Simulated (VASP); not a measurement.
```xyz
4
Lattice="2.2014 -3.7931 0.0000 2.2014 3.7931 0.0000 0.0000 0.0000 4.5248" Properties=species:S:1:pos:R:3 pbc="T T T"
Ga     2.2014     2.6133     4.1521
Ga     2.2014     1.1798     1.8897
Ga     2.2014    -1.1798     2.6351
Ga     2.2014    -2.6133     0.3727
```

Level of theory: PBEsol GGA, VASP's PBE PAW potentials (set 64) (plane waves; VASP). Settings: 500 eV cut-off, 8×8×7 Γ-centred mesh, first-order Methfessel-Paxton smearing of 0.10 eV, potentials Ga_d.

The ions, cell shape and volume are relaxed. Which structure does the run end with?

```xyz
4
Lattice="2.2367 -3.7970 0.0000 2.2367 3.7970 0.0000 0.0000 0.0000 4.4941" Properties=species:S:1:pos:R:3 pbc="T T T"
Ga     2.2367     2.6154     4.1226
Ga     2.2367     1.1816     1.8756
Ga     2.2367    -1.1816     2.6186
Ga     2.2367    -2.6154     0.3715
```
Space group Cmce (64), at a tolerance of 0.03 Å.

How do energy and volume change from the first to the last step?

The energy (σ→0) changes by -1.0 meV/atom and the volume by +1.0 %, in 8 ionic steps.

```json
[
 {"step": "1", "E(σ→0) (eV)": "-13.3966", "max force (eV/Å)": "0.004", "pressure (GPa)": "0.63", "volume (Å³)": "75.57"},
 {"step": "2", "E(σ→0) (eV)": "-13.3984", "max force (eV/Å)": "0.004", "pressure (GPa)": "-0.08", "volume (Å³)": "76.38"},
 {"step": "3", "E(σ→0) (eV)": "-13.3984", "max force (eV/Å)": "0.004", "pressure (GPa)": "-0.06", "volume (Å³)": "76.37"},
 {"step": "4", "E(σ→0) (eV)": "-13.3988", "max force (eV/Å)": "0.006", "pressure (GPa)": "-0.07", "volume (Å³)": "76.37"},
 {"step": "5", "E(σ→0) (eV)": "-13.4002", "max force (eV/Å)": "0.012", "pressure (GPa)": "-0.02", "volume (Å³)": "76.35"},
 {"step": "6", "E(σ→0) (eV)": "-13.4000", "max force (eV/Å)": "0.021", "pressure (GPa)": "0.04", "volume (Å³)": "76.31"},
 {"step": "7", "E(σ→0) (eV)": "-13.4006", "max force (eV/Å)": "0.019", "pressure (GPa)": "-0.10", "volume (Å³)": "76.33"},
 {"step": "8", "E(σ→0) (eV)": "-13.4006", "max force (eV/Å)": "0.018", "pressure (GPa)": "0.00", "volume (Å³)": "76.33"}
]
```

The crystal is elemental Ga in the alpha structure. This run relaxes it. Symmetry was kept, so distortions that lower it aren't found.
